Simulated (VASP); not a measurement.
Method: PBE GGA, VASP's PBE PAW potentials (set 64) (plane waves; VASP 6.6.1).

Input for VASP

**KPOINTS**
```
Automatic mesh
0
gamma
14 14 7
0 0 0
```

### POSCAR
```
Tc
1
    1.3904340000    -2.3702270000     0.0000000000
    1.3904340000     2.3702270000     0.0000000000
    0.0000000000     0.0000000000     4.5128720000
Tc
2
Direct
  0.3333330000   0.6666670000   0.2500000000
  0.6933270000   0.3599930000   0.7500000000
```

INCAR:
```
SYSTEM = Tc
PREC = Accurate; ENCUT = 400; LREAL = F
LASPH = T
EDIFF = 1E-6; NELM = 100; ALGO = Normal
LMAXMIX = 4
ISMEAR = 1; SIGMA = 0.1
GGA = PE
ISIF = 2
LWAVE = F; LCHARG = F
```

POTCAR, in this order: Tc_pv (PBE.64 set). Program: vasp_std.

Output

### OSZICAR
```
       N       E                     dE             d eps       ncg     rms          rms(c)
DAV:   1     0.274434512067E+03    0.27443E+03   -0.14713E+04 13920   0.131E+03
DAV:   2    -0.152918082949E+02   -0.28973E+03   -0.28695E+03 15210   0.411E+02
DAV:   3    -0.220915658110E+02   -0.67998E+01   -0.66494E+01 16055   0.736E+01
DAV:   4    -0.221626775289E+02   -0.71112E-01   -0.70563E-01 15426   0.708E+00
DAV:   5    -0.221633282008E+02   -0.65067E-03   -0.65046E-03 15121   0.650E-01    0.221E+01
DAV:   6    -0.208083953201E+02    0.13549E+01   -0.35036E+00 14299   0.181E+01    0.634E+00
DAV:   7    -0.206683187775E+02    0.14008E+00   -0.56034E-01 15588   0.647E+00    0.831E-01
DAV:   8    -0.206588678253E+02    0.94510E-02   -0.90285E-03 14270   0.992E-01    0.177E-01
DAV:   9    -0.206589116802E+02   -0.43855E-04   -0.37069E-04 16149   0.166E-01    0.207E-02
DAV:  10    -0.206589120601E+02   -0.37988E-06   -0.19010E-05 14529   0.380E-02    0.119E-02
DAV:  11    -0.206589111062E+02    0.95391E-06   -0.25052E-06 10154   0.162E-02
   1 F= -.20658911E+02 E0= -.20659130E+02  d E =0.657416E-03
```

File OUTCAR:
```
------------------------ aborting loop because EDIFF is reached ----------------------------------------
  FORCE on cell =-STRESS in cart. coord.  units (eV):
  Direction    XX          YY          ZZ          XY          YZ          ZX
  --------------------------------------------------------------------------------------
  Total       -1.7371861     -0.9239269     -2.8051558     -0.2592164      0.0000000      0.0000000
  in kB      -93.5693467    -49.7650984   -151.0929654    -13.9620694      0.0000000      0.0000000
  external PRESSURE =     -98.1424702 kB  Pullay stress =       0.0000000 kB
  volume of cell :       29.75
      direct lattice vectors                 reciprocal lattice vectors
     1.390434000 -2.370227000  0.000000000     0.359599952 -0.210950259  0.000000000
     1.390434000  2.370227000  0.000000000     0.359599952  0.210950259  0.000000000
     0.000000000  0.000000000  4.512872000     0.000000000  0.000000000  0.221588381
 POSITION                                       TOTAL-FORCE (eV/Angst)
 -----------------------------------------------------------------------------------
      1.39043      0.79008      1.12822         0.196320      0.078978      0.000000
      1.46457     -0.79008      3.38465        -0.196320     -0.078978      0.000000
 -----------------------------------------------------------------------------------
    total drift:                                0.000005      0.000000      0.000000
  FREE ENERGIE OF THE ION-ELECTRON SYSTEM (eV)
  ---------------------------------------------------
  free  energy   TOTEN  =       -20.6589111062 eV

  energy  without entropy=      -20.6595685217  energy(sigma->0) =      -20.65913024
```
(Selected blocks of OUTCAR.)

The compound is Tc in the hcp structure. The cell was not relaxed at this level, atoms are displaced from their ideal sites.
